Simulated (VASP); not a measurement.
All values below come from PBE GGA, VASP's PBE PAW potentials (set 64) (plane waves; VASP).

A VASP calculation is set up with these files.

**POSCAR**
```
Co
1.0
  1.2801000000  -2.2171980000   0.0000000000
  1.2801000000   2.2171980000   0.0000000000
  0.0000000000   0.0000000000   4.1514000000
Co
2
Cartesian
  1.2801000000   0.7390674781   1.0378500000
  1.2801000000  -0.7390674781   3.1135500000
```

### INCAR
```
# general
SYSTEM  = Co
PREC    = Accurate
ENCUT   = 400   # plane-wave cut-off (eV)
LREAL   = .FALSE.
LASPH   = .TRUE.   # aspherical one-centre terms

# electronic loop
EDIFF   = 1E-6
NELM    = 100   # most electronic steps
ALGO    = Normal   # blocked Davidson
LMAXMIX = 4   # l cut-off of mixed one-centre charges

# smearing
ISMEAR  = 1   # Methfessel-Paxton
SIGMA   = 0.1

# functional
GGA     = PE   # PBE

# spin
ISPIN   = 2
MAGMOM  = 0 0

# ions
ISIF    = 2   # forces and stress, cell fixed

# output
LWAVE   = .FALSE.
LCHARG  = .FALSE.
LORBIT  = 10
```

File KPOINTS:
```
Automatic
0
G
 15 15 8
0 0 0
```

POTCAR, in this order: Co (PBE.64 set). Program: vasp_std.

The run wrote:

OSZICAR:
```
       N       E                     dE             d eps       ncg     rms          rms(c)
DAV:   1     0.767064530804E+02    0.76706E+02   -0.73019E+03  7060   0.152E+03
DAV:   2    -0.137171213376E+02   -0.90424E+02   -0.84718E+02  7040   0.275E+02
DAV:   3    -0.160008046995E+02   -0.22837E+01   -0.21806E+01  7545   0.613E+01
DAV:   4    -0.160322709483E+02   -0.31466E-01   -0.31389E-01  9548   0.582E+00
DAV:   5    -0.160328577508E+02   -0.58680E-03   -0.58677E-03  8085   0.687E-01    0.134E+01
DAV:   6    -0.141093449616E+02    0.19235E+01   -0.23098E+01  7130   0.949E+01    0.687E+00
DAV:   7    -0.134112164922E+02    0.69813E+00   -0.34993E+00  7145   0.362E+01    0.138E+00
DAV:   8    -0.133846789653E+02    0.26538E-01   -0.23154E-02 10437   0.239E+00    0.526E-01
DAV:   9    -0.133780782833E+02    0.66007E-02   -0.30616E-03 10304   0.752E-01    0.104E-01
DAV:  10    -0.133780933934E+02   -0.15110E-04   -0.11173E-04  7521   0.166E-01    0.506E-02
DAV:  11    -0.133781006346E+02   -0.72412E-05   -0.48449E-06  8624   0.300E-02    0.450E-02
DAV:  12    -0.133780937093E+02    0.69253E-05   -0.47670E-06  6002   0.374E-02    0.166E-02
DAV:  13    -0.133780931889E+02    0.52033E-06   -0.56254E-07  3757   0.111E-02
   1 F= -.13378093E+02 E0= -.13378055E+02  d E =-.115314E-03  mag=     0.0000
```

**OUTCAR**
```
------------------------ aborting loop because EDIFF is reached ----------------------------------------
  FORCE on cell =-STRESS in cart. coord.  units (eV):
  Direction    XX          YY          ZZ          XY          YZ          ZX
  --------------------------------------------------------------------------------------
  Total       -3.6075064     -3.6075056     -3.8475076      0.0000000      0.0000000      0.0000000
  in kB     -245.2701760   -245.2701232   -261.5875749      0.0000000      0.0000000      0.0000000
  external PRESSURE =    -250.7092913 kB  Pullay stress =       0.0000000 kB
  volume of cell :       23.57
      direct lattice vectors                 reciprocal lattice vectors
     1.280100000 -2.217198000  0.000000000     0.390594485 -0.225509855  0.000000000
     1.280100000  2.217198000  0.000000000     0.390594485  0.225509855  0.000000000
     0.000000000  0.000000000  4.151400000     0.000000000  0.000000000  0.240882594
 POSITION                                       TOTAL-FORCE (eV/Angst)
 -----------------------------------------------------------------------------------
      1.28010      0.73907      1.03785         0.000000     -0.000000      0.000000
      1.28010     -0.73907      3.11355        -0.000000      0.000000      0.000000
 -----------------------------------------------------------------------------------
    total drift:                                0.000000      0.000010     -0.000032
  FREE ENERGIE OF THE ION-ELECTRON SYSTEM (eV)
  ---------------------------------------------------
  free  energy   TOTEN  =       -13.3780931889 eV

  energy  without entropy=      -13.3779778744  energy(sigma->0) =      -13.37805475

 total charge

# of ion       s       p       d       tot
------------------------------------------
    1        0.448   0.444   7.232   8.124
    2        0.448   0.444   7.232   8.124
--------------------------------------------------
tot          0.895   0.888  14.463  16.247

 magnetization (x)

# of ion       s       p       d       tot
------------------------------------------
    1        0.000   0.000  -0.000  -0.000
    2        0.000   0.000  -0.000  -0.000
--------------------------------------------------
tot          0.000   0.000  -0.000  -0.000
```
(Selected blocks of OUTCAR.)

The compound is Co in the hcp structure. The cell was not relaxed at this level. Starting from zero moments, the run stayed non-magnetic. The ground state of hcp Co is ferromagnetic, so the energy, stress and zero moments here belong to a higher state. The run is one of a series of settings (MAGMOM = 0 0 against the base run), some of them coarse on purpose.
